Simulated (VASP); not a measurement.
Method: PBEsol GGA, VASP's PBE PAW potentials (set 64) (plane waves; VASP).

A VASP calculation is set up with these files.

INCAR:
```
# general
SYSTEM  = SrTe(100) slab
PREC    = Normal
ENCUT   = 400
LREAL   = .False.
LASPH   = .True.

# electronic loop
EDIFF   = 1E-5
NELM    = 100
NELMIN  = 4
ALGO    = Normal
LMAXMIX = 4

# smearing
ISMEAR  = 0
SIGMA   = 0.05

# functional
GGA     = PS

# ions
IBRION  = 2
NSW     = 50
ISIF    = 2
EDIFFG  = -0.03

# output
LWAVE   = .True.
LCHARG  = .False.

# other
LDIPOL  = .True.
IDIPOL  = 3
DIPOL   = 0.5 0.5 0.5
```

### POSCAR
```
SrTe(100) slab
1.0
  4.6778830217   0.0000000000   0.0000000000
  0.0000000000   4.6778830217   0.0000000000
  0.0000000000   0.0000000000  28.1308846574
Sr Te
4 4
Cart
  0.0000000000   2.3389415108   9.1038012855
  2.3389415108   0.0000000000  12.4115713579
  0.0000000000   2.3389415108  15.7193132995
  2.3389415108   0.0000000000  19.0270833719
  0.0000000000   2.3389415108  12.4115713579
  2.3389415108   0.0000000000   9.1038012855
  0.0000000000   2.3389415108  19.0270833719
  2.3389415108   0.0000000000  15.7193132995
```

**KPOINTS**
```
kpoints
0
Gamma
  4 4 1
0 0 0
```

POTCAR, in this order: Sr_sv Te (PBE.64 set). Program: vasp_std.

Output of the run:

File OSZICAR:
```
       N       E                     dE             d eps       ncg     rms          rms(c)
DAV:   1     0.421878439370E+03    0.42188E+03   -0.23466E+04   544   0.107E+03
DAV:   2     0.979380953426E+01   -0.41208E+03   -0.40444E+03   598   0.267E+02
DAV:   3    -0.329447308394E+02   -0.42739E+02   -0.42565E+02   634   0.712E+01
DAV:   4    -0.353648128945E+02   -0.24201E+01   -0.24161E+01   736   0.187E+01
DAV:   5    -0.354746375675E+02   -0.10982E+00   -0.10981E+00   738   0.343E+00    0.323E+01
DAV:   6    -0.346094655869E+02    0.86517E+00   -0.14431E+00   528   0.395E+00    0.193E+01
DAV:   7    -0.343634073897E+02    0.24606E+00   -0.19210E+00   552   0.475E+00    0.181E+00
DAV:   8    -0.343575972895E+02    0.58101E-02   -0.30978E-01   664   0.160E+00    0.104E+00
DAV:   9    -0.343577496832E+02   -0.15239E-03   -0.18409E-02   624   0.396E-01    0.489E-01
DAV:  10    -0.343583614878E+02   -0.61180E-03   -0.10012E-02   536   0.321E-01    0.134E-01
DAV:  11    -0.343591731141E+02   -0.81163E-03   -0.15562E-03   608   0.114E-01    0.135E-01
DAV:  12    -0.343613661440E+02   -0.21930E-02   -0.18104E-03   522   0.101E-01    0.107E-01
DAV:  13    -0.343621056500E+02   -0.73951E-03   -0.13494E-03   522   0.888E-02    0.769E-02
DAV:  14    -0.343631775070E+02   -0.10719E-02   -0.25101E-04   516   0.525E-02    0.469E-02
DAV:  15    -0.343642397813E+02   -0.10623E-02   -0.23504E-04   460   0.456E-02    0.392E-02
DAV:  16    -0.343645826466E+02   -0.34287E-03   -0.45495E-05   424   0.231E-02    0.260E-02
DAV:  17    -0.343648215638E+02   -0.23892E-03   -0.20185E-05   394   0.165E-02    0.683E-03
DAV:  18    -0.343648885853E+02   -0.67022E-04   -0.28517E-05   396   0.109E-02    0.707E-03
DAV:  19    -0.343649207882E+02   -0.32203E-04   -0.44360E-06   368   0.473E-03    0.231E-03
DAV:  20    -0.343649874710E+02   -0.66683E-04   -0.50782E-06   350   0.411E-03    0.194E-03
DAV:  21    -0.343650126685E+02   -0.25198E-04   -0.89484E-07   336   0.208E-03    0.181E-03
DAV:  22    -0.343650578703E+02   -0.45202E-04   -0.41588E-06   342   0.281E-03    0.122E-03
DAV:  23    -0.343650643696E+02   -0.64993E-05   -0.51886E-07   336   0.128E-03
   1 F= -.34365064E+02 E0= -.34365064E+02  d E =-.343651E+02
       N       E                     dE             d eps       ncg     rms          rms(c)
DAV:   1    -0.343761161794E+02   -0.11058E-01   -0.11824E+00   456   0.398E+00    0.483E-01
DAV:   2    -0.343780400570E+02   -0.19239E-02   -0.33532E-02   506   0.727E-01    0.250E-01
DAV:   3    -0.343781224849E+02   -0.82428E-04   -0.28237E-03   696   0.140E-01    0.112E-01
DAV:   4    -0.343781008080E+02    0.21677E-04   -0.12695E-04   576   0.443E-02    0.482E-02
DAV:   5    -0.343780882229E+02    0.12585E-04   -0.42566E-05   472   0.261E-02    0.138E-02
DAV:   6    -0.343780918961E+02   -0.36732E-05   -0.13206E-05   368   0.126E-02
   2 F= -.34378092E+02 E0= -.34378092E+02  d E =-.130275E-01
       N       E                     dE             d eps       ncg     rms          rms(c)
DAV:   1    -0.343788761260E+02   -0.78790E-03   -0.10669E+01   456   0.120E+01    0.145E+00
DAV:   2    -0.343964420498E+02   -0.17566E-01   -0.30054E-01   512   0.219E+00    0.772E-01
DAV:   3    -0.343972084247E+02   -0.76637E-03   -0.24056E-02   704   0.415E-01    0.350E-01
DAV:   4    -0.343970703737E+02    0.13805E-03   -0.11310E-03   648   0.132E-01    0.146E-01
DAV:   5    -0.343971351926E+02   -0.64819E-04   -0.37059E-04   626   0.736E-02    0.433E-02
DAV:   6    -0.343972262159E+02   -0.91023E-04   -0.12514E-04   506   0.338E-02    0.306E-02
DAV:   7    -0.343972552631E+02   -0.29047E-04   -0.96016E-06   370   0.112E-02    0.195E-02
DAV:   8    -0.343973110955E+02   -0.55832E-04   -0.95755E-06   360   0.838E-03    0.104E-02
DAV:   9    -0.343973845367E+02   -0.73441E-04   -0.13747E-05   374   0.903E-03    0.327E-03
DAV:  10    -0.343974385642E+02   -0.54027E-04   -0.73124E-06   364   0.560E-03    0.208E-03
DAV:  11    -0.343974776142E+02   -0.39050E-04   -0.76411E-06   366   0.526E-03    0.233E-03
DAV:  12    -0.343974938657E+02   -0.16252E-04   -0.21077E-06   352   0.323E-03    0.117E-03
DAV:  13    -0.343975017255E+02   -0.78598E-05   -0.17670E-06   326   0.231E-03
   3 F= -.34397502E+02 E0= -.34397502E+02  d E =-.324374E-01
       N       E                     dE             d eps       ncg     rms          rms(c)
DAV:   1    -0.343974345881E+02    0.59278E-04   -0.17343E-01   456   0.154E+00    0.186E-01
DAV:   2    -0.343977248610E+02   -0.29027E-03   -0.50174E-03   506   0.282E-01    0.101E-01
DAV:   3    -0.343977377048E+02   -0.12844E-04   -0.41392E-04   624   0.535E-02    0.459E-02
DAV:   4    -0.343977347306E+02    0.29742E-05   -0.14463E-05   368   0.179E-02
   4 F= -.34397735E+02 E0= -.34397735E+02  d E =-.326704E-01
       N       E                     dE             d eps       ncg     rms          rms(c)
DAV:   1    -0.344006782268E+02   -0.29405E-02   -0.61287E-01   456   0.349E+00    0.326E-01
DAV:   2    -0.344021275617E+02   -0.14493E-02   -0.20800E-02   504   0.642E-01    0.141E-01
DAV:   3    -0.344022260236E+02   -0.98462E-04   -0.14217E-03   664   0.105E-01    0.780E-02
DAV:   4    -0.344022103173E+02    0.15706E-04   -0.51857E-05   466   0.300E-02    0.392E-02
DAV:   5    -0.344022091490E+02    0.11683E-05   -0.21086E-05   408   0.173E-02
   5 F= -.34402209E+02 E0= -.34402209E+02  d E =-.447442E-02
       N       E                     dE             d eps       ncg     rms          rms(c)
DAV:   1    -0.343951244846E+02    0.70858E-02   -0.55231E+00   456   0.105E+01    0.973E-01
DAV:   2    -0.344082254581E+02   -0.13101E-01   -0.18728E-01   504   0.193E+00    0.418E-01
DAV:   3    -0.344091187179E+02   -0.89326E-03   -0.12593E-02   664   0.315E-01    0.232E-01
DAV:   4    -0.344090203660E+02    0.98352E-04   -0.47935E-04   570   0.927E-02    0.115E-01
DAV:   5    -0.344090315240E+02   -0.11158E-04   -0.21869E-04   656   0.489E-02    0.328E-02
DAV:   6    -0.344090593960E+02   -0.27872E-04   -0.40119E-05   426   0.194E-02    0.151E-02
DAV:   7    -0.344090778337E+02   -0.18438E-04   -0.66123E-06   338   0.939E-03    0.733E-03
DAV:   8    -0.344091095645E+02   -0.31731E-04   -0.58303E-06   342   0.673E-03    0.293E-03
DAV:   9    -0.344091287800E+02   -0.19216E-04   -0.22140E-06   336   0.425E-03    0.259E-03
DAV:  10    -0.344091660191E+02   -0.37239E-04   -0.73749E-06   344   0.563E-03    0.234E-03
DAV:  11    -0.344091787019E+02   -0.12683E-04   -0.19391E-06   344   0.328E-03    0.233E-03
DAV:  12    -0.344091830539E+02   -0.43521E-05   -0.74637E-07   324   0.213E-03
   6 F= -.34409183E+02 E0= -.34409183E+02  d E =-.114483E-01
```

**OUTCAR**
```
------------------------ aborting loop because EDIFF is reached ----------------------------------------
  FORCE on cell =-STRESS in cart. coord.  units (eV):
  Direction    XX          YY          ZZ          XY          YZ          ZX
  --------------------------------------------------------------------------------------
  Total       -1.6318095     -1.6318095     -0.2426447      0.0000000      0.0000000      0.0000000
  in kB       -4.2471534     -4.2471534     -0.6315378      0.0000000      0.0000000      0.0000000
  external PRESSURE =      -3.0419482 kB  Pullay stress =       0.0000000 kB
  volume of cell :      615.58
      direct lattice vectors                 reciprocal lattice vectors
     4.677883022  0.000000000  0.000000000     0.213771912  0.000000000  0.000000000
     0.000000000  4.677883022  0.000000000     0.000000000  0.213771912  0.000000000
     0.000000000  0.000000000 28.130884657     0.000000000  0.000000000  0.035548118
 POSITION                                       TOTAL-FORCE (eV/Angst)
 -----------------------------------------------------------------------------------
      0.00000      2.33894      9.19825        -0.000000      0.000000      0.009032
      2.33894      0.00000     12.37501        -0.000000     -0.000000     -0.018725
      4.67788      2.33894     15.75587         0.000000      0.000000      0.018725
      2.33894      0.00000     18.93263         0.000000     -0.000000     -0.009032
      0.00000      2.33894     12.43767         0.000000     -0.000000      0.017041
      2.33894      4.67788      9.03971        -0.000000     -0.000000      0.010936
      0.00000      2.33894     19.09117         0.000000      0.000000     -0.010936
      2.33894      4.67788     15.69322         0.000000      0.000000     -0.017041
 -----------------------------------------------------------------------------------
    total drift:                                0.000000     -0.000000      0.000000
  FREE ENERGIE OF THE ION-ELECTRON SYSTEM (eV)
  ---------------------------------------------------
  free  energy   TOTEN  =       -34.4091830539 eV

  energy  without entropy=      -34.4091830539  energy(sigma->0) =      -34.40918305

 reached required accuracy - stopping structural energy minimisation
```
(Selected blocks of OUTCAR.)

File CONTCAR:
```
SrTe(100) slab
   1.00000000000000
     4.6778830216999996    0.0000000000000000    0.0000000000000000
     0.0000000000000000    4.6778830216999996    0.0000000000000000
     0.0000000000000000    0.0000000000000000   28.1308846573999993
  Sr              Te
     4     4
Direct
     0.0000000000000000    0.5000000000000000    0.3269805637744728
     0.5000000000000000    0.0000000000000000    0.4399083388117804
     1.0000000000000000    0.5000000000000000    0.5600916611882196
     0.5000000000000000    0.0000000000000000    0.6730194362255273
     0.0000000000000000    0.5000000000000000    0.4421356576847389
     0.5000000000000000    1.0000000000000000    0.3213447683492328
     0.0000000000000000    0.5000000000000000    0.6786552316507674
     0.5000000000000000    1.0000000000000000    0.5578643423152609
```

The cell is a thin slab with vacuum, built from SrTe (rock salt): (100) face.
